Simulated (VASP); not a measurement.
VASP runs on Eu (bcc) share one base input (PBE GGA, plane waves, VASP's PBE PAW potentials (set 64)) and change the settings named in each case.

**KPOINTS**
```
Automatic mesh
0
Gamma
10 10 10
0 0 0
```

### POSCAR
```
Eu
1
   -2.3038480000     2.3327270000     2.2377590000
    2.3038480000    -2.3327270000     2.2377590000
    2.3038480000     2.3327270000    -2.2377590000
Eu
1
Direct
  0.0000000000   0.0000000000   0.0000000000
```

**INCAR**
```
# general
SYSTEM  = Eu
PREC    = Accurate
ENCUT   = 400
LREAL   = F
LASPH   = T

# electronic loop
EDIFF   = 1E-6
NELM    = 100
ALGO    = Normal
LMAXMIX = 6

# smearing
ISMEAR  = 1
SIGMA   = 0.1

# functional
GGA     = PE

# ions
ISIF    = 2

# output
LWAVE   = F
LCHARG  = F
```

POTCAR, in this order: Eu_2 (PBE.64 set). Program: vasp_std.

```json
[
 {"change": "base run", "irreducible k-points": "171"},
 {"change": "ISYM = -1", "irreducible k-points": "1000"},
 {"change": "ISYM = 0", "irreducible k-points": "504"},
 {"change": "ISYM = 1", "irreducible k-points": "171"},
 {"change": "SYMPREC = 1E-3", "irreducible k-points": "171"}
]
```
 The 4f electrons are frozen in the core of the lanthanide potential, so the 4f levels and their magnetism are missing.

Left out are runs that ran out of time, are held back, or changed the cell or the kind of run, fixed moments of cells without a moment, rows past the twelfth, gaps on odd meshes, pressures of charged cells and columns that move by less than the noise.

The compound is Eu in the bcc structure. The cell was not relaxed at this level, it is distorted from the ideal structure.
